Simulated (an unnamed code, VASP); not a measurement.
# Cu (linear Cu chain) in two plane-wave programs

Wanted: the spread between two codes on one cell, functional and k mesh. The cell is taken from a series of runs on this material, whose earlier steps may have relaxed, scaled, displaced or heated it; both programs get it as it stands.

Method: plane waves, with VASP 6.6.1 beside it; PBE, in the unnamed code.

### 1. Starting point

The cell holds 1 atom: 1 Cu. Cell: a = 7.500 Å, b = 7.500 Å, c = 2.993 Å, α = 90.0°, β = 90.0°, γ = 90.0°. Vacuum lies along a and b. The structure's axis is c.

Coordinates:

```cif
data_structure
_symmetry_space_group_name_H-M 'P 1'
_symmetry_Int_Tables_number 1
_cell_length_a 7.5000
_cell_length_b 7.5000
_cell_length_c 2.9933
_cell_angle_alpha 90.000
_cell_angle_beta 90.000
_cell_angle_gamma 90.000
_cell_volume 168.37
loop_
_atom_site_label
_atom_site_type_symbol
_atom_site_fract_x
_atom_site_fract_y
_atom_site_fract_z
_atom_site_occupancy
Cu1 Cu 0.50000 0.50000 0.00000 1
```

### 2. The unnamed code: single point, PBE

The unnamed code runs on its default PAW (the set named soft_2) files.

A single point takes one fixed geometry, so differences don't come from the geometry; what else differs is listed under the comparison.

The input, input.yaml:

```yaml
crystal:
  lattice:
    - [7.5, 0.0, 0.0]
    - [0.0, 7.5, 0.0]
    - [0.0, 0.0, 2.9932950461]
  atoms:
    - { symbol: Cu, position: [0.5, 0.5, 0.0], spin: 0.5 }
magnetization:
  spin_polarized: true
kpoints:
  mp_grid: { grid: [1, 1, 27] }
scf:
  occupations: { method: fermi_dirac, width: 0.05 }
hamiltonian:
  xc: pbe
output:
  transmission:
    e_range: [-2, 2]
    de: 0.035
    kmesh: [1, 1]
    reduced_basis: true
    leads: [[0, 0]]
  stress: true
```

Started as:

```
> dft run input.yaml --threads 4 --pin off --max-ram 8192MiB --backend cpu --events-out ev --progress --plain --runs-dir out
```

Numbers of over 12 decimals in the logs are rounded to 6 here.

Output:

```text
Engine: dft, x86_64-unknown-linux-gnu
Pseudopotentials: kind: paw
Pseudopotential: Cu, paw, valence charge 19, recommended cutoff 420 eV (normal), Cu.paw
Functional definition: PBE
  parameter kappa = 0.804
  parameter beta = 0.066725
  exchange = pbe_x(kappa = kappa, mu = beta*pi^2/3)
  correlation = pbe_c(beta = beta)
Crystal: 1 atoms, lattice volume = 168.373 Å³
Basis set: ecut = 420 eV, 3291 PW (Γ)
Bands: 14, of which v1, the nominal top of the filled ones, is band 10 counted from 1 (9 counted from 0)
Symmetry: 16 space group operations
Space group: P4/mmm (ITA 123), of the structure as read, at distance tolerance 5.5e-5 Å
Magnetic group: BNS 123.339 (UNI 999), of the structure as read, at distance tolerance 5.5e-5 Å
k-points: 14 of 27
Non-local potential: Cu, projectors of the file, l = 0: 3, l = 1: 2, l = 2: 3, l = 3: 1
PAW form: soft (Blöchl's): semilocal exchange-correlation on the pseudo side does not see the compensation charge
PAW one-centre angular grid: Cu, 590 points (default); XC on 64 Gauss nodes
Initial density: superposition of atomic densities (neutral atoms: chi_scale 0, normalization atom)
Starting moments: Σ|m| = 0.5 μB on 1 of 1 site
Initial wavefunctions: pseudopotential atomic-orbital guess
Functional: x = pbe(κ = 0.804, μ = 0.219515), c = pbe(β = 0.066725)
SCF iter   1: F=—  HF=-6622.683214 eV  |F-HF|=—  |Δ(HF+E_count)|=         —  Δρ=2.16e-2 (↑2.16e-2 ↓7.42e-3)  dr2=9.21e-1  dr2_m=9.91e-2  M=0.259 μB ∫|m|=0.277 μB  β_m=0.30  ethr=3.10e-3  ⟨swp⟩=5.1  Hψ=2218  notcnv=0
preconditioner: auto → Resta (q_TF=auto, 1.897 Å⁻¹)  ε∞=4.2  [insulator: Δε(μ)=0.207 eV  Ē_g=5.273 eV  σ=0.050 eV  W_gap=0.55  n_scr=20 (ndim 8)  ℏωp=9.5 eV  f_vac=0.742  D(μ)=3.99/eV (n_scr^D=20)  ε∞_Penn≈4.2  vacuum switching on, ρ_ref=2.0e-3 e/Å³]
spin=Collinear: Resta preconditioning applied to the charge; magnetization (m = ρ↑ − ρ↓) channel mixes plain (no charge-response kernel on spin).
SCF iter   2: F=—  HF=-6622.696813 eV  |F-HF|=—  |Δ(HF+E_count)|=   1.36e-2  Δρ=2.41e-2 (↑6.77e-3 ↓2.41e-2)  dr2=3.06e-1  dr2_m=3.53e-1  M=0.031 μB ∫|m|=0.036 μB  β_m=0.30  ethr=3.10e-3  ⟨swp⟩=2.0  Hψ=892  notcnv=0  defer=4
preconditioner: auto → none  [metal: Δε(μ)=0.134 eV  Ē_g=6.012 eV  σ=0.050 eV  W_gap=0.46  n_scr=20 (ndim 8)  ℏωp=9.5 eV  f_vac=0.743  D(μ)=0.65/eV (n_scr^D=0)]
SCF iter   3: F=—  HF=-6622.630130 eV  |F-HF|=—  |Δ(HF+E_count)|=   6.67e-2  Δρ=1.01e-2 (↑8.62e-3 ↓1.01e-2)  dr2=5.76e-3  dr2_m=1.33e-1  M=0.070 μB ∫|m|=0.071 μB  β_m=0.30  ethr=1.61e-3  ⟨swp⟩=2.0  Hψ=697  notcnv=0  defer=4
SCF iter   4: F=—  HF=-6622.642264 eV  |F-HF|=—  |Δ(HF+E_count)|=   1.21e-2  Δρ=8.29e-3 (↑8.29e-3 ↓2.68e-3)  dr2=3.78e-2  dr2_m=4.53e-2  M=0.095 μB ∫|m|=0.098 μB  β_m=0.30  ethr=3.03e-5  ⟨swp⟩=2.0  Hψ=878  notcnv=0  defer=4
SCF iter   5: F=—  HF=-6622.641240 eV  |F-HF|=—  |Δ(HF+E_count)|=   1.02e-3  Δρ=6.92e-3 (↑4.96e-3 ↓6.92e-3)  dr2=4.49e-3  dr2_m=5.44e-2  M=0.045 μB ∫|m|=0.046 μB  β_m=0.30  ethr=3.03e-5  ⟨swp⟩=2.2  Hψ=709  notcnv=0  defer=4
SCF iter   6: F=—  HF=-6622.643932 eV  |F-HF|=—  |Δ(HF+E_count)|=   2.69e-3  Δρ=5.24e-3 (↑3.71e-3 ↓5.24e-3)  dr2=2.80e-3  dr2_m=3.08e-2  M=0.038 μB ∫|m|=0.039 μB  β_m=0.30  ethr=2.36e-5  ⟨swp⟩=1.9  Hψ=420  notcnv=0  defer=4
SCF iter   7: F=—  HF=-6622.645285 eV  |F-HF|=—  |Δ(HF+E_count)|=   1.35e-3  Δρ=3.40e-3 (↑3.40e-3 ↓2.86e-3)  dr2=3.31e-4  dr2_m=1.51e-2  M=0.039 μB ∫|m|=0.040 μB  β_m=0.30  ethr=1.47e-5  ⟨swp⟩=2.4  Hψ=588  notcnv=0  defer=4
SCF iter   8: F=—  HF=-6622.646131 eV  |F-HF|=—  |Δ(HF+E_count)|=   8.45e-4  Δρ=2.58e-3 (↑2.51e-3 ↓2.58e-3)  dr2=7.86e-6  dr2_m=1.00e-2  M=0.030 μB ∫|m|=0.031 μB  β_m=0.30  ethr=1.74e-6  ⟨swp⟩=1.5  Hψ=461  notcnv=0  defer=4
SCF iter   9: F=—  HF=-6622.646691 eV  |F-HF|=—  |Δ(HF+E_count)|=   5.61e-4  Δρ=2.03e-3 (↑1.98e-3 ↓2.03e-3)  dr2=4.15e-6  dr2_m=6.19e-3  M=0.025 μB ∫|m|=0.026 μB  β_m=0.30  ethr=4.14e-8  ⟨swp⟩=2.1  Hψ=640  notcnv=0  defer=4
Mixer restart at iter 9: flushing history
spin-set hold released at iteration 9 (site moments contracting): the magnetisation degrees of freedom join the quasi-Newton model from the next iteration; the mixer history was flushed
SCF iter  10: F=—  HF=-6622.647035 eV  |F-HF|=—  |Δ(HF+E_count)|=   3.43e-4  Δρ=1.59e-3 (↑1.59e-3 ↓1.55e-3)  dr2=1.31e-6  dr2_m=3.82e-3  M=0.021 μB ∫|m|=0.022 μB  β_m=0.59  ethr=2.19e-8  ⟨swp⟩=2.1  Hψ=601  notcnv=0  defer=4
SCF iter  11: F=—  HF=-6622.647872 eV  |F-HF|=—  |Δ(HF+E_count)|=   8.37e-4  Δρ=8.93e-4 (↑3.60e-4 ↓8.93e-4)  dr2=1.67e-3  dr2_m=1.15e-4  M=0.004 μB ∫|m|=0.004 μB  β_m=0.40  ethr=6.88e-9  ⟨swp⟩=2.7  Hψ=759  notcnv=0  defer=4
SCF iter  12: F=—  HF=-6622.647638 eV  |F-HF|=—  |Δ(HF+E_count)|=   2.35e-4  Δρ=1.21e-4 (↑1.21e-4 ↓4.39e-5)  dr2=9.77e-6  dr2_m=9.50e-6  M=0.003 μB ∫|m|=0.003 μB  β_m=0.64  ethr=6.88e-9  ⟨swp⟩=3.0  Hψ=814  notcnv=0  defer=4
SCF iter  13: F=—  HF=-6622.647642 eV  |F-HF|=—  |Δ(HF+E_count)|=   4.09e-6  Δρ=1.90e-5 (↑1.69e-5 ↓1.90e-5)  dr2=5.96e-9  dr2_m=4.95e-7  M=0.001 μB ∫|m|=0.001 μB  β_m=0.82  ethr=5.26e-10  ⟨swp⟩=4.3  Hψ=1973  notcnv=0
SCF iter  14: F=—  HF=-6622.647644 eV  |F-HF|=—  |Δ(HF+E_count)|=   1.75e-6  Δρ=7.27e-6 (↑7.14e-6 ↓7.27e-6)  dr2=1.50e-7  dr2_m=2.31e-8  M=0.000 μB ∫|m|=0.000 μB  β_m=0.91  ethr=3.14e-11  ⟨swp⟩=5.4  Hψ=1702  notcnv=0
SCF iter  15: F=—  HF=-6622.647644 eV  |F-HF|=—  |Δ(HF+E_count)|=   9.90e-8  Δρ=3.67e-6 (↑3.67e-6 ↓3.25e-6)  dr2=4.03e-8  dr2_m=3.00e-9  M=0.000 μB ∫|m|=0.000 μB  β_m=0.95  ethr=3.14e-11  ⟨swp⟩=1.8  Hψ=1292  notcnv=0
SCF iter  16: F=—  HF=-6622.647644 eV  |F-HF|=—  |Δ(HF+E_count)|=   8.97e-9  Δρ=1.12e-6 (↑8.51e-7 ↓1.12e-6)  dr2=3.63e-9  dr2_m=2.89e-10  M=0.000 μB ∫|m|=0.000 μB  β_m=0.98  ethr=3.14e-11  ⟨swp⟩=3.1  Hψ=1033  notcnv=0
SCF iter  17: F=-6622.647644 eV  HF=-6622.647644 eV  |F-HF|=2.91e-11  |Δ(HF+E_count)|=   1.10e-9  Δρ=1.30e-7 (↑1.30e-7 ↓9.39e-8)  dr2=7.20e-12  dr2_m=1.80e-11  M=0.000 μB ∫|m|=0.000 μB  ethr=1.91e-11  ⟨swp⟩=2.9  Hψ=874  notcnv=0
SCF 1 converged in 17 iterations: F = -6622.647644 eV  dr2 = 7.20e-12
  greatest PAW one-centre occupation: 1.000 electrons in one spin orbital (limit 2), on the Cu atom at site 0 (counted from 0), in its partial waves of l = 0
WARN: the starting moments were not kept: the SCF closed with an absolute magnetisation of 1.0e-5 μB, where they sum to 0.5 μB in size (1 site). That is at most 0.1 of that sum. Measured as dr2_m measures the in/out step, that magnetisation stands 1.1e-11 eV from none, at or under the dr2_threshold of 1.0e-7 eV: it is no larger than a step whose dr2_m would equal this threshold. The system may hold no moment; this SC [...]
transmission: 8 of 48 steps passed
transmission: 12 of 48 steps passed
[...]
transmission: 48 of 48 steps passed
SCF converged after 17 iterations
Magnetization: 0.0000 μB (9.5000 up, 9.5000 down)
Absolute magnetization: 0.0000 μB (∫|ρ↑−ρ↓|, with the PAW one-centre terms)
Spin contamination: 0.0000 ħ² per cell (⟨S²⟩ above its minimum at these occupations)
Per-site moments (μB) at R_I (Å): [(4.008402136539703e-6, 1.234734)]
Free energy (F): -6622.647644 eV
Harris-Foulkes:  -6622.647644 eV  (|F-HF|=2.91e-11)
Internal energy: -6622.634401 eV  (E = F + TS)
E sigma→0 (E₀):  -6622.641022 eV
Entropy (-TS):   -0.013243 eV (-13.243 meV/atom)
Fermi energy:    -3.584931 eV
--- Per-component energies (eV) ---
  E_band       = -698.731197
  E_kinetic    = 299.244955
  E_local      = -8553.260591  (includes V_loc(G=0)·N_el)
  E_nonlocal   = 408.178505
  E_hartree    = 3869.207742
  E_xc         = -84.127084
  E_vxc        = -108.032217  (∫ρ·V_xc dr)
  E_paw        = -1679.777157  (= ΣΔE_a)
  E_vpaw       = -483.277387  (= ΣTr[D̂ρ^β])
  E_aug_tail   = 0.000297  (compensation charges beyond the density's cutoff)
  E_ewald      = -882.101069
  E_smearing   = -0.013243  (= −TS)
  E_closure    = -0.000000  (closes the sum)
  Σ components = -6622.647644   (vs F -6622.647644, Δ=0.00e0)
--- Stress (GPa, compression-positive) ---
       -0.108038       0.000000       0.000000
        0.000000      -0.108038       0.000000
        0.000000       0.000000      -2.726200
  P = ⅓ Tr σ = -0.9808 GPa (-9.808 kbar)
--- Band table (eV; the first three rows and the last of 28) ---
  k-point 0 ↑: bands = [... 6 lower, -3.9884, -3.9856, -3.7839, -3.7839, 0.0535, 0.0535, 1.0902, 2.3933]
  k-point 1 ↑: bands = [... 6 lower, -3.9872, -3.9845, -3.7914, -3.7914, 0.0809, 0.0809, 1.1123, 2.4157]
  k-point 2 ↑: bands = [... 6 lower, -3.9810, -3.9736, -3.8133, -3.8133, 0.1626, 0.1626, 1.1787, 2.4831]
  k-point 13 ↓: bands = [... 6 lower, -3.9003, -3.8995, -3.8087, -0.7125, -0.0313, 3.5908, 3.5908, 4.9082]
--- Transmission ---
  basis      : 497 plane waves across, 4 finite elements along
  points     : 1, standing for a mesh of 1 x 1
  filling    : by the input's occupations and mesh, since the crystals that have channels conduct as metals do. If one of these is a semiconductor, that mesh has misplaced its level
  energies   : 115 from -2.000000 to 1.990000 eV about the Fermi level, 0.035000 eV apart; the leads are filled to 0.000000 eV, and channels, transmission and decay are at -0.005000 eV
  crystal 0  : Cu1, at the sites [0, 0], period 2.9933 Å: whole cells are its period
    offset         : up to 0.0000 Å between an atom of the period and one for which it stands
    filled         : 35.9 meV over the level at which it is neutral
    channels       : 1.000000e0 up, 1.000000e0 down
    conductance    : 1.3790e14 S/m² at 300 K; may be off by some 0.0 % by where its bands' edges are placed, 0.3 % from the distance to neutral
```

Wall time 8.9 s (4 threads of Intel Xeon 6975P-C (Granite Rapids), shared host).

### 3. VASP: single point, PBE

The same cell, functional, mesh and smearing now go to VASP, with its own data sets.

Lines of VASP's logs that name or quote its potential files are left out.

The input, INCAR:

```
SYSTEM = Cu
PREC = Accurate
ENCUT = 600
EDIFF = 1E-06
NELM = 200
ISMEAR = -1
SIGMA = 0.05
LREAL = .FALSE.
ALGO = Normal
GGA = PE
NBANDS = 12
ISPIN = 2
MAGMOM = 0
LASPH = .TRUE.
LMAXMIX = 4
LORBIT = 11
LWAVE = .FALSE.
LCHARG = .FALSE.
ISIF = 2
GGA_COMPAT = .FALSE.
```

The input, POSCAR:

```
Cu
1.0
    7.5000000000      0.0000000000      0.0000000000
    0.0000000000      7.5000000000      0.0000000000
    0.0000000000      0.0000000000      2.9932950461
Cu
1
Direct
    0.5000000000      0.5000000000      0.0000000000
```

The input, KPOINTS:

```
Automatic mesh
0
Gamma
1 1 27
0 0 0
```

Potentials, in the order of the species: Cu (PBE family, release 64).

Started as:

```
> mpirun -np 1 vasp_std
```

Output:

```text
[banner, memory and clock lines left out]
running    1 mpi-ranks, on    1 nodes
 distrk:  each k-point on    1 cores,    1 groups
 distr:  one band on    1 cores,    1 groups

 POSCAR found type information on POSCAR Cu
 POSCAR found :  1 types and       1 ions
 LDA part: xc-table for (Slater+PW92), standard interpolation
 POSCAR, INCAR and KPOINTS ok, starting setup
 FFT: planning ... GRIDC
 FFT: planning ... GRID_SOFT
 FFT: planning ... GRID
 WAVECAR not read
 entering main loop
       N       E                     dE             d eps       ncg     rms          rms(c)
DAV:   1     0.590132655225E+02    0.59013E+02   -0.34630E+03   672   0.703E+02
DAV:   2     0.593190199606E-01   -0.58954E+02   -0.50780E+02   676   0.143E+02
DAV:   3    -0.127306271194E+01   -0.13324E+01   -0.13185E+01   856   0.286E+01
DAV:   4    -0.128758999406E+01   -0.14527E-01   -0.14519E-01   772   0.357E+00
DAV:   5    -0.128793052096E+01   -0.34053E-03   -0.34045E-03   872   0.567E-01    0.238E+00
DAV:   6    -0.136101278078E+01   -0.73082E-01   -0.19088E+00   784   0.243E+01    0.238E+00
DAV:   7    -0.124197778190E+01    0.11903E+00   -0.49294E-01   760   0.128E+01    0.569E-01
DAV:   8    -0.124457280990E+01   -0.25950E-02   -0.10381E-01   856   0.508E+00    0.682E-01
DAV:   9    -0.124096326200E+01    0.36095E-02   -0.49286E-02   848   0.380E+00    0.263E-01
DAV:  10    -0.124010717820E+01    0.85608E-03   -0.26851E-03   856   0.878E-01    0.880E-02
DAV:  11    -0.124001108317E+01    0.96095E-04   -0.29444E-04  1032   0.240E-01    0.208E-02
DAV:  12    -0.124000864224E+01    0.24409E-05   -0.94145E-05   932   0.140E-01    0.186E-02
DAV:  13    -0.124000718454E+01    0.14577E-05   -0.39093E-06   752   0.327E-02    0.104E-02
DAV:  14    -0.124000699759E+01    0.18695E-06   -0.75550E-06   708   0.439E-02
   1 F= -.12400070E+01 E0= -.12336619E+01  d E =-.126903E-01  mag=    -0.0000
```

Parts of OUTCAR (step 3):

```text
ion  position               nearest neighbor table
   1  0.500  0.500  0.000-

  LATTYP: Found a simple tetragonal cell.
 ALAT       =     7.5000000000
 C/A-ratio  =     0.3991060061

 Subroutine GETGRP returns: Found 16 space group operations
 (whereof 16 operations were pure point group operations)

The static configuration has the point symmetry D_4h.

 Found     14 irreducible k-points:

   k-points           NKPTS =     14   k-points in BZ     NKDIM =     14   number of bands    NBANDS=     12

   dimension x,y,z NGX =    60 NGY =   60 NGZ =   24
   dimension x,y,z NGXF=   120 NGYF=  120 NGZF=   48

   ENCUT  =  600.0 eV  44.10 Ry    6.64 a.u.  14.98 14.98  5.98*2*pi/ulx,y,z

   NELECT =      11.0000    total number of electrons

 k-points in reciprocal lattice and weights: Automatic mesh
   0.00000000  0.00000000  0.00000000       0.037
   0.00000000  0.00000000  0.03703704       0.074
   0.00000000  0.00000000  0.07407407       0.074
   0.00000000  0.00000000  0.11111111       0.074
   0.00000000  0.00000000  0.14814815       0.074
   0.00000000  0.00000000  0.18518519       0.074
   0.00000000  0.00000000  0.22222222       0.074
   0.00000000  0.00000000  0.25925926       0.074
   0.00000000  0.00000000  0.29629630       0.074
[...]
0.00000000  0.00000000  0.44444444       0.074
   0.00000000  0.00000000  0.48148148       0.074

 average (electrostatic) potential at core
       1 -73.2137

 E-fermi :  -4.2219

 spin component 1
 k-point     1 :       0.0000    0.0000    0.0000
  band No.  band energies     occupation
    ...
      2      -4.6348      0.99974
      3      -4.6302      0.99972
      4      -4.6275      0.99970
      5      -4.4263      0.98349
      6      -4.4263      0.98349
      7      -0.5838      0.00000
      8      -0.5838      0.00000
      9       0.4388      0.00000
     10       1.7529      0.00000
     11       3.6885      0.00000
    ...

 k-point     2 :       0.0000    0.0000    0.0370
  band No.  band energies     occupation
    ...
      2      -4.6293      0.99971
      3      -4.6290      0.99971
      4      -4.6263      0.99969
      5      -4.4338      0.98576
      6      -4.4338      0.98576
      7      -0.5564      0.00000
      8      -0.5564      0.00000
      9       0.4610      0.00000
     10       1.7754      0.00000
     11       3.7120      0.00000
    ...

 k-point     3 :       0.0000    0.0000    0.0741
  band No.  band energies     occupation
    ...
      2      -4.6255      0.99969
      3      -4.6228      0.99967
      4      -4.6127      0.99960
      5      -4.4556      0.99075
      6      -4.4556      0.99075
      7      -0.4747      0.00000
      8      -0.4747      0.00000
      9       0.5274      0.00000
     10       1.8428      0.00000
     11       3.7825      0.00000
    ...

 k-point     4 :       0.0000    0.0000    0.1111
  band No.  band energies     occupation
    ...
      2      -4.6198      0.99965
      3      -4.6173      0.99963
      4      -4.5843      0.99929
      5      -4.4897      0.99530
      6      -4.4897      0.99530
      7      -0.3405      0.00000
      8      -0.3405      0.00000
      9       0.6383      0.00000
     10       1.9552      0.00000
     11       3.8996      0.00000
    ...

 k-point     5 :       0.0000    0.0000    0.1481
  band No.  band energies     occupation
    ...
      2      -4.6123      0.99959
      3      -4.6100      0.99957
      4      -4.5421      0.99835
      5      -4.5332      0.99802
      6      -4.5332      0.99802
      7      -0.1561      0.00000
      8      -0.1561      0.00000
      9       0.7938      0.00000
     10       2.1127      0.00000
     11       4.0631      0.00000
    ...

 k-point     6 :       0.0000    0.0000    0.1852
  band No.  band energies     occupation
    ...
      2      -4.6033      0.99951
      3      -4.6013      0.99949
      4      -4.5827      0.99927
      5      -4.5827      0.99927
      6      -4.4803      0.99434
      7       0.0756      0.00000
      8       0.0756      0.00000
      9       0.9944      0.00000
     10       2.3155      0.00000
     11       4.2723      0.00000
    ...

  Total       -0.1032122     -0.1032122     -2.8449825      0.0000000      0.0000000      0.0000000
  in kB       -0.9821314     -0.9821314    -27.0718622      0.0000000      0.0000000      0.0000000
  external PRESSURE =      -9.6787083 kB  Pullay stress =       0.0000000 kB

  energy-cutoff  :      600.00
  volume of cell :      168.37
      direct lattice vectors                 reciprocal lattice vectors
     7.500000000  0.000000000  0.000000000     0.133333333  0.000000000  0.000000000
     0.000000000  7.500000000  0.000000000     0.000000000  0.133333333  0.000000000
     0.000000000  0.000000000  2.993295046     0.000000000  0.000000000  0.334079997

 POSITION                                       TOTAL-FORCE (eV/Angst)
 -----------------------------------------------------------------------------------
      3.75000      3.75000      0.00000         0.000000      0.000000      0.000000
 -----------------------------------------------------------------------------------
    total drift:                                0.000000      0.000000     -0.000000

  FREE ENERGIE OF THE ION-ELECTRON SYSTEM (eV)
  ---------------------------------------------------
  free  energy   TOTEN  =        -1.2400069976 eV

  energy  without entropy=       -1.2273167057  energy(sigma->0) =       -1.23366185

 total charge
# of ion       s       p       d       tot
------------------------------------------
    1        0.359   0.020   9.363   9.741

 magnetization (x)
# of ion       s       p       d       tot
------------------------------------------
    1        0.000   0.000   0.000   0.000

[... 6 further parts left out ...]
```

This run allows spin, but its moments start at zero, where symmetry between the spins tends to hold them. Its electron count is odd, so without a moment it is a metal by construction.

### 4. Side by side

Known differences besides the potentials themselves: the data sets hold 19 valence electrons in the unnamed code (on its default PAW (the set named soft_2) files) and 11 in VASP; the cutoff is 420 eV in the unnamed code and 600 eV in VASP. Total energies have different zeros and are not compared.

Compared:

| quantity | unnamed code | VASP | difference |
| --- | --- | --- | --- |
| pressure (GPa) | -0.98 | -0.97 | -0.01 |

### 5. What came out

```
difference in pressure (single point, PBE) : -0.013 GPa
```

What this shows: The difference in pressure is -0.013 GPa (single point, PBE), within the 1 GPa picked in this series as the mark of a large difference. The data sets hold unlike numbers of valence electrons (19 in the unnamed code and 11 in VASP), so part of the differences may come from the potentials. How closely two codes agree says nothing of how well the functional describes the real material.

[Lines on the potential files, build, host, timing and source positions are cut from VASP's logs without a mark.]

[Logs are printed without paths, hosts, clocks, repeated set-up lines and the standing remarks that a program may print on its own settings, such as how far it seeks lower states.]

[Hosts, paths, dates, database ids (printed as entryN), source tags and the programs' standing remarks are cut or masked in the printed files.]

[VASP runs that did not converge can be left out without a line of their own.]
